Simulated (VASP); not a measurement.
Given:

```
CELL_PARAMETERS angstrom
      0.00000     1.76792     1.76792
      1.76792     0.00000     1.76792
      1.76792     1.76792     0.00000
ATOMIC_POSITIONS crystal
  C  0.00000 0.00000 0.00000
  C  0.25000 0.25000 0.25000
```

Method: LDA (Ceperley-Alder, Perdew-Zunger), VASP's LDA PAW potentials (set 64) (plane waves; VASP). Run with 600 eV cut-off, 14×14×14 Γ-centred mesh, Gaussian smearing of 0.050 eV, potentials C.

Each row applies one change to this cell, which was relaxed at other settings and keeps the small stress of the first row; at a fixed cut-off the stress holds a Pulay part, so it need not integrate to ΔE exactly. Stress is in GPa, positive when the cell is compressed; gaps are those on the k-mesh, and 0.00 means metallic.

```tsv
change	ΔE (meV/atom)	σxx	σyy	σzz	largest shear component, with its sign (GPa)	largest force (eV/Å)	gap (eV)
none	0.0	-0.79	-0.79	-0.79	0.00	0.000	4.16
biaxial strain of +0.5 % in the xy plane	1.0	-6.91	-6.91	-2.23	0.00	0.000	4.01
biaxial strain of -0.5 % in the xy plane	1.1	5.57	5.57	0.72	0.00	0.000	4.12
biaxial strain of +1.0 % in the xy plane	?	?	?	?	?	?	?
biaxial strain of -1.0 % in the xy plane	4.4	12.19	12.19	2.32	0.00	0.000	4.08
biaxial strain of +1.5 % in the xy plane	9.4	-18.41	-18.41	-4.89	0.00	0.000	3.71
biaxial strain of -1.5 % in the xy plane	10.1	19.08	19.08	4.01	0.00	0.000	4.04
biaxial strain of +2.0 % in the xy plane	16.5	-23.82	-23.82	-6.11	0.00	0.000	3.57
biaxial strain of -2.0 % in the xy plane	?	?	?	?	?	?	?
biaxial strain of +2.5 % in the xy plane	25.6	-29.00	-29.00	-7.27	0.00	0.000	3.43
biaxial strain of -2.5 % in the xy plane	28.5	33.71	33.71	7.66	0.00	0.000	3.95
biaxial strain of +3.0 % in the xy plane	36.5	-33.97	-33.97	-8.36	0.00	0.000	3.29
biaxial strain of -3.0 % in the xy plane	41.4	41.46	41.46	9.62	0.00	0.000	3.90
```

What belongs in the gaps?

- biaxial strain of -2.0 % in the xy plane, ΔE (meV/atom): 18.0
- biaxial strain of -2.0 % in the xy plane, σxx: 26.25
- biaxial strain of -2.0 % in the xy plane, σyy: 26.25
- biaxial strain of -2.0 % in the xy plane, σzz: 5.79
- biaxial strain of -2.0 % in the xy plane, largest shear component, with its sign (GPa): 0.00
- biaxial strain of -2.0 % in the xy plane, largest force (eV/Å): 0.000
- biaxial strain of -2.0 % in the xy plane, gap (eV): 3.99
- biaxial strain of +1.0 % in the xy plane, ΔE (meV/atom): 4.2
- biaxial strain of +1.0 % in the xy plane, σxx: -12.78
- biaxial strain of +1.0 % in the xy plane, σyy: -12.78
- biaxial strain of +1.0 % in the xy plane, σzz: -3.60
- biaxial strain of +1.0 % in the xy plane, largest shear component, with its sign (GPa): 0.00
- biaxial strain of +1.0 % in the xy plane, largest force (eV/Å): 0.000
- biaxial strain of +1.0 % in the xy plane, gap (eV): 3.86

Failed runs are left out, and for metals the shear rows, which the mesh's noise covers.

The compound is C in the diamond structure.
